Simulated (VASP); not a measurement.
Band gaps of KBr (rock salt) from VASP (PAW), without and with spin-orbit coupling. Semilocal levels are at their own relaxed cell, hybrids and mBJ at PBE's; 0.00 means no gap at that level.

The cell of the PBE run:

```yaml
crystal:
  lattice:
    - [0.00000, 3.35064, 3.35064]
    - [3.35064, 0.00000, 3.35064]
    - [3.35064, 3.35064, 0.00000]
  atoms:
    - { symbol: K, position: [0.00000, 0.00000, 0.00000] }
    - { symbol: Br, position: [0.50000, 0.50000, 0.50000] }
```

```
level   gap without SOC (eV)  gap with SOC (eV)  shift (eV)
------  --------------------  -----------------  ----------
PBE                     4.31         (withheld)  (withheld)
PBEsol                  4.33         (withheld)  (withheld)
```

Q: Fill in the missing entries.

A: 
- PBEsol, gap with SOC (eV): 4.17
- PBEsol, shift (eV): -0.16
- PBE, gap with SOC (eV): 4.16
- PBE, shift (eV): -0.15

Only levels that ran to the end are used. Left out are those held back, those with too coarse a band path, GW runs whose mesh misses a band edge, hybrids' fits of cells that aren't cubic and levels without matching references; a question may draw on a part of the rest.

The compound is KBr in the rock salt structure.
